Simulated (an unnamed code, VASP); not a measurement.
# WSeS in two plane-wave programs, part 2 of 2

One calculation is typed for both programs; each brings its own data sets. How far apart do they land? The cell is taken from a series of runs on this material, whose earlier steps may have relaxed, scaled, displaced or heated it; both programs get it as it stands. Other levels of theory on this material are compared in a session of their own.

VASP 6.6.1 and the unnamed code.

So far: The starting structure; VASP: single point, LDA, spin-orbit coupling.

### 3. The unnamed code: single point, LDA, spin-orbit coupling

Level of this step: the unnamed code beside VASP: Kohn-Sham DFT, plane waves, LDA, spin-orbit coupling (unnamed code).

The unnamed code runs on its PAW fully relativistic soft_1 files.

The same cell, functional (in two slightly different forms) and mesh now go to the unnamed code, which takes its cutoff from its data sets.

File input.yaml:

```yaml
crystal:
  lattice:
    - [3.1853941413, 0.0, 0.0]
    - [-1.5926970707, 2.7586322474, 0.0]
    - [0.0, 0.0, 29.7]
  atoms:
    - { symbol: W, position: [0.3333333333, 0.6666666667, 0.5028869934] }
    - { symbol: S, position: [0.6666666667, 0.3333333333, 0.5543018499] }
    - { symbol: Se, position: [0.6666666667, 0.3333333333, 0.4456981501] }
  periodic: [true, true, false]
kpoints:
  mp_grid: { grid: [9, 9, 1] }
  band_path:
    path:
      - [0.0, 0.0, 0.0]
      - [0.5, 0.0, 0.0]
      - [0.3333333333, 0.3333333333, 0.0]
      - [0.1666666667, 0.1666666667, 0.0]
    npoints: 1
hamiltonian:
  xc: lda
  pseudopotentials: { kind: paw_fr, paw: { folder: soft_1 }, xc_functional: pbe }
scf:
  occupations: { method: fixed }
  n_extra_bands: 10
magnetization:
  noncollinear: true
  spin_orbit: true
output:
  eigenvalues: true
  forces: true
  stress: true
```

On the command line:

```
dft run input.yaml --threads 3 --pin off --max-ram 92160MiB --backend cuda --events-out ev --progress --plain --runs-dir out --devices 1 --max-vram 13GiB
```

Numbers of over 12 decimals in the logs are rounded to 6 here.

The log of the run:

```text
scf.n_extra_bands = 10 over 36 filled bands (N_el = 36.0): the run solves 46 bands
GPUs: using 1 of 1 available (devices: 1).
Engine: dft, x86_64-unknown-linux-gnu
Pseudopotentials: kind: paw_fr
Pseudopotential: W, paw, valence charge 14, recommended cutoff 420 eV (normal), soft_1/W.paw
Pseudopotential: S, paw, valence charge 6, recommended cutoff 420 eV (normal), soft_1/S.paw
Pseudopotential: Se, paw, valence charge 16, recommended cutoff 420 eV (normal), soft_1/Se.paw
Functional definition: SPW92
  exchange = slater_x
  correlation = pw_c
non-collinear run that drives no moment, with spin-orbit: no starting moment large enough to seed its density (crystal.atoms[].spin), no starting occupations that ask for one, no magnetisation constraint and no magnetic field, so the semilocal B_xc is pinned to zero
device memory: the entry about to start is reckoned to put 6.4 GiB on a device that reports 56.4 GiB free (of which the cap on the GPU budget leaves the run 13.0 GiB)
GPU FFT provider: cuFFT
GPU libraries: cuBLAS 13.8.2, cuFFT 12.4.0, cuSOLVER 12.3.4
Crystal: 3 atoms, lattice volume = 260.984 Å³
Basis set: ecut = 420 eV, 5127 PW (Γ)
Bands: 46, of which v1, the nominal top of the filled ones, is band 36 counted from 1 (35 counted from 0)
Symmetry: 6 space group operations + 6 with time reversal
Magnetic group: BNS 156.50 (UNI 1280), of the structure as read, at distance tolerance 6.4e-5 Å
k-points: 12 of 81 (time reversal used)
Projection manifold: j_resolved (fully-relativistic pseudo-atomic orbitals)
Non-local potential: W, projectors of the file, resolved by j, l = 0: 3, l = 1: 4, l = 2: 4, l = 3: 2
Non-local potential: S, projectors of the file, resolved by j, l = 0: 2, l = 1: 4, l = 2: 2
Non-local potential: Se, projectors of the file, resolved by j, l = 0: 2, l = 1: 4, l = 2: 6, l = 3: 2
PAW form: soft (Blöchl's): semilocal exchange-correlation on the pseudo side does not see the compensation charge
PAW frozen core: W, regenerated for the run's functional, and the local potential with it (the file was generated under x = pbe(κ = 0.804, μ = 0.219515), c = pbe(β = 0.066725))
PAW frozen core: S, regenerated for the run's functional, and the local potential with it (the file was generated under x = pbe(κ = 0.804, μ = 0.219515), c = pbe(β = 0.066725))
PAW frozen core: Se, regenerated for the run's functional, and the local potential with it (the file was generated under x = pbe(κ = 0.804, μ = 0.219515), c = pbe(β = 0.066725))
PAW one-centre angular grid: W, 590 points (default); XC on 64 Gauss nodes
PAW one-centre angular grid: S, 110 points (default); XC on 64 Gauss nodes
PAW one-centre angular grid: Se, 590 points (default); XC on 64 Gauss nodes
Initial density: superposition of atomic densities (neutral atoms: chi_scale 0, normalization atom)
Initial wavefunctions: pseudopotential atomic-orbital guess
GPU buffer pool allocated for 115200 grid points (all kernels)
GPU transforms: local potential and band sums: pruned to the plane-wave sphere, on 24×24×200
Functional: x = slater, c = lda
SCF iter   1: F=—  HF=-16409.913623 eV  |F-HF|=—  |Δ(HF+E_count)|=         —  Δρ=1.84e-2  dr2=1.58e0  dr2_m=0.00e0 (ungated)  ethr=3.10e-3  |M|=0.00e0 ∫|m|=0.00e0 μB  |m|>n=0.0e0 m-floor=0.0e0 τ_xc=0.0e0  β_m=0.30  ⟨swp⟩=7.6  Hψ=3037  notcnv=0  defer=68
preconditioner: auto → Resta (q_TF=auto, 1.961 Å⁻¹)  ε∞=2.0  [insulator: Δε(μ)=1.554 eV  Ē_g=9.630 eV  n_scr=18 (ndim 8)  ℏωp=9.8 eV  f_vac=0.758  ε∞_Penn≈2.0  vacuum switching on, ρ_ref=6.7e-3 e/Å³]
spin=Noncollinear: Resta preconditioning applied to the charge; magnetization (m_x, m_y, m_z) channels mix plain (no charge-response kernel on spin).
SCF iter   2: F=—  HF=-16409.592233 eV  |F-HF|=—  |Δ(HF+E_count)|=   3.21e-1  Δρ=1.24e-2  dr2=5.88e-1  dr2_m=0.00e0 (ungated)  ethr=3.10e-3  |M|=0.00e0 ∫|m|=0.00e0 μB  |m|>n=0.0e0 m-floor=0.0e0 τ_xc=0.0e0  β_m=0.40  ⟨swp⟩=3.8  Hψ=974  notcnv=0  defer=67
SCF iter   3: F=—  HF=-16409.485802 eV  |F-HF|=—  |Δ(HF+E_count)|=   1.06e-1  Δρ=6.80e-3  dr2=3.25e-1  dr2_m=0.00e0 (ungated)  ethr=1.63e-3  |M|=0.00e0 ∫|m|=0.00e0 μB  |m|>n=0.0e0 m-floor=0.0e0 τ_xc=0.0e0  β_m=0.43  ⟨swp⟩=4.4  Hψ=1017  notcnv=0  defer=72
SCF iter   4: F=—  HF=-16409.442750 eV  |F-HF|=—  |Δ(HF+E_count)|=   4.31e-2  Δρ=2.50e-3  dr2=1.18e-2  dr2_m=0.00e0 (ungated)  ethr=9.02e-4  |M|=0.00e0 ∫|m|=0.00e0 μB  |m|>n=0.0e0 m-floor=0.0e0 τ_xc=0.0e0  β_m=0.68  ⟨swp⟩=4.4  Hψ=1036  notcnv=0  defer=72
SCF iter   5: F=—  HF=-16409.442359 eV  |F-HF|=—  |Δ(HF+E_count)|=   3.91e-4  Δρ=1.57e-3  dr2=1.41e-2  dr2_m=0.00e0 (ungated)  ethr=3.28e-5  |M|=0.00e0 ∫|m|=0.00e0 μB  |m|>n=0.0e0 m-floor=0.0e0 τ_xc=0.0e0  β_m=0.68  ⟨swp⟩=5.1  Hψ=1451  notcnv=0  defer=72
SCF iter   6: F=—  HF=-16409.440065 eV  |F-HF|=—  |Δ(HF+E_count)|=   2.29e-3  Δρ=4.57e-4  dr2=1.63e-3  dr2_m=0.00e0 (ungated)  ethr=3.28e-5  |M|=0.00e0 ∫|m|=0.00e0 μB  |m|>n=0.0e0 m-floor=0.0e0 τ_xc=0.0e0  β_m=0.60  ⟨swp⟩=4.2  Hψ=882  notcnv=0  defer=72
SCF iter   7: F=—  HF=-16409.439718 eV  |F-HF|=—  |Δ(HF+E_count)|=   3.47e-4  Δρ=1.00e-4  dr2=2.70e-5  dr2_m=0.00e0 (ungated)  ethr=4.54e-6  |M|=0.00e0 ∫|m|=0.00e0 μB  |m|>n=0.0e0 m-floor=0.0e0 τ_xc=0.0e0  β_m=0.80  ⟨swp⟩=3.8  Hψ=1131  notcnv=0  defer=72
SCF iter   8: F=—  HF=-16409.439777 eV  |F-HF|=—  |Δ(HF+E_count)|=   5.94e-5  Δρ=4.75e-5  dr2=1.00e-5  dr2_m=0.00e0 (ungated)  ethr=7.51e-8  |M|=0.00e0 ∫|m|=0.00e0 μB  |m|>n=0.0e0 m-floor=0.0e0 τ_xc=0.0e0  β_m=0.76  ⟨swp⟩=3.8  Hψ=1334  notcnv=0  defer=72
SCF iter   9: F=—  HF=-16409.439774 eV  |F-HF|=—  |Δ(HF+E_count)|=   3.42e-6  Δρ=1.81e-5  dr2=1.28e-6  dr2_m=0.00e0 (ungated)  ethr=2.78e-8  |M|=0.00e0 ∫|m|=0.00e0 μB  |m|>n=0.0e0 m-floor=0.0e0 τ_xc=0.0e0  β_m=0.77  ⟨swp⟩=2.7  Hψ=1024  notcnv=0  defer=72
SCF iter  10: F=-16409.439773 eV  HF=-16409.439773 eV  |F-HF|=5.12e-8  |Δ(HF+E_count)|=   4.13e-7  Δρ=3.82e-6  dr2=6.41e-8  dr2_m=0.00e0 (ungated)  ethr=2.78e-10  |M|=0.00e0 ∫|m|=0.00e0 μB  |m|>n=0.0e0 m-floor=0.0e0 τ_xc=0.0e0  ⟨swp⟩=28.7  Hψ=5944  notcnv=0
SCF 1 converged in 10 iterations: F = -16409.439773 eV  dr2 = 6.41e-8
  greatest PAW one-centre occupation: 0.999 electrons in one spin orbital (limit 2), on the Se atom at site 2 (counted from 0), in its partial waves of l = 2
concurrent solve slots: 2 of 3 are kept, ahead of what memory takes: no pass of the eigensolver takes more rounds on 2
device memory: the entry about to start is reckoned to put 2.7 GiB on a device that reports 55.5 GiB free (of which the cap on the GPU budget leaves the run 13.0 GiB)
NSCF: frozen V_eff on 4 k-points
SCF converged after 10 iterations
Magnetization: |M| = 0.0000 μB,  M = (+0.0000, +0.0000, +0.0000) μB
Absolute magnetization: 0.0000 μB (∫|m|)
  site 0: m = (+0.0000, +0.0000, +0.0000) μB, |m| = 0.0000 μB  (R = 0.99 Å)
  site 1: m = (+0.0000, +0.0000, +0.0000) μB, |m| = 0.0000 μB  (R = 0.99 Å)
  site 2: m = (+0.0000, +0.0000, +0.0000) μB, |m| = 0.0000 μB  (R = 1.03 Å)
Free energy (F): -16409.439773 eV
Harris-Foulkes:  -16409.439773 eV  (|F-HF|=5.12e-8)
Internal energy: -16409.439773 eV  (E = F + TS)
E sigma→0 (E₀):  -16409.439773 eV
Fermi energy:    -5.443867 eV
--- Per-component energies (eV) ---
  E_band       = -1155.518623
  E_kinetic    = 642.809574
  E_local      = -82685.989241  (includes V_loc(G=0)·N_el)
  E_nonlocal   = -337.261923
  E_hartree    = 41001.643000
  E_xc         = -440.090790
  E_vxc        = -406.678276  (∫ρ·V_xc dr)
  E_paw        = -10967.664184  (= ΣΔE_a)
  E_vpaw       = -371.696691  (= ΣTr[D̂ρ^β])
  E_aug_tail   = -0.000212  (compensation charges beyond the density's cutoff)
  E_ewald      = 36374.445024
  E_core_change = 2.668979  (= ΣΔE_core)
  E_smearing   = -0.000000  (= −TS)
  E_closure    = -0.000000  (closes the sum)
  Σ components = -16409.439773   (vs F -16409.439773, Δ=0.00e0)
--- Forces (eV/Å), atoms counted from 1 ---
  atom   1  W     -0.00000000     0.00000000     0.00510439
  atom   2  S      0.00000000     0.00000000     0.00232563
  atom   3  Se     0.00000000    -0.00000000    -0.00741663
  max |Σ_I F_I| component: 1.34e-5 eV/Å
--- 2D stress c σ (N/m, compression-positive) ---
       -0.010345       0.000000       0.000000
        0.000000      -0.010345       0.000000
        0.000000       0.000000       0.000000
  P = ½ c Tr σ = -0.0103 N/m
--- Band table (eV; the first three rows and the last of 12) ---
  k-point 0: bands = [... 32 lower, -6.7480, -6.7480, -5.7823, -5.7823, -2.6501, -2.6501, -2.5287, -2.5287, ... 6 higher]
  k-point 1: bands = [... 32 lower, -6.9051, -6.8158, -5.8904, -5.8338, -3.0527, -3.0111, -2.7972, -2.6930, ... 6 higher]
  k-point 2: bands = [... 32 lower, -7.1492, -7.1341, -6.3467, -6.3125, -3.6714, -3.5147, -2.9575, -2.9149, ... 6 higher]
  k-point 11: bands = [... 32 lower, -8.0485, -7.9781, -5.8749, -5.4439, -3.8296, -3.7909, -2.5672, -2.5376, ... 6 higher]
  ° read free of the cell's end (the report's vacuum.weakly_bound_levels)
```

Elapsed: 11 s, on 1 × NVIDIA H100 80GB HBM3 (shared by up to 6 runs) with 3 threads of AMD EPYC 7R13 (Zen 3), shared host; peak memory 1 GiB.

### 4. Side by side

Known differences besides the potentials themselves: spin-orbit coupling enters by fully relativistic files in the unnamed code and inside the spheres in VASP; fixed occupations in the unnamed code, narrow Gaussian smearing in VASP; the unnamed code cuts the interaction across the vacuum, VASP repeats the sheet with a dipole correction (LDIPOL); the data sets hold 36 valence electrons in the unnamed code (on its PAW fully relativistic soft_1 files) and 18 in VASP; the cutoff is 420 eV in the unnamed code and 520 eV in VASP; VASP's log shows a relativistic correction to its local exchange, the unnamed code's none. Total energies have different zeros and are not compared.

The two programs side by side:

```
              quantity  unnamed  VASP  difference
gap on the k mesh (eV)   1.583  1.582      +0.002
```

The largest component of a force difference here is 34 meV/Å. A gap on the mesh is an upper bound, since the band edges may lie between its points. Where the cell holds vacuum, a pressure given here is an average over it and none of the material.

### 5. Outcome

```
r.m.s. force difference (single point, LDA, spin-orbit coupling) : 15 meV/Å
```

In words: The r.m.s. force difference is 15 meV/Å (single point, LDA, spin-orbit coupling), beyond the 12 meV/Å picked in this series as the mark of a large difference. The data sets hold unlike numbers of valence electrons (36 in the unnamed code and 18 in VASP), so part of the differences may come from the potentials. What causes the difference of the single point, LDA, spin-orbit coupling pair stays open here. 6 further pairs of this series are not shown here. How closely two codes agree says nothing of how well the functional describes the real material.

[Lines on the potential files, build, host, timing and source positions are cut from VASP's logs without a mark.]

[Logs are printed without paths, hosts, clocks, repeated set-up lines and the standing remarks that a program may print on its own settings, such as how far it seeks lower states.]

[Hosts, paths, dates, database ids (printed as entryN), source tags and the programs' standing remarks are cut or masked in the printed files.]

[VASP runs that did not converge can be left out without a line of their own.]
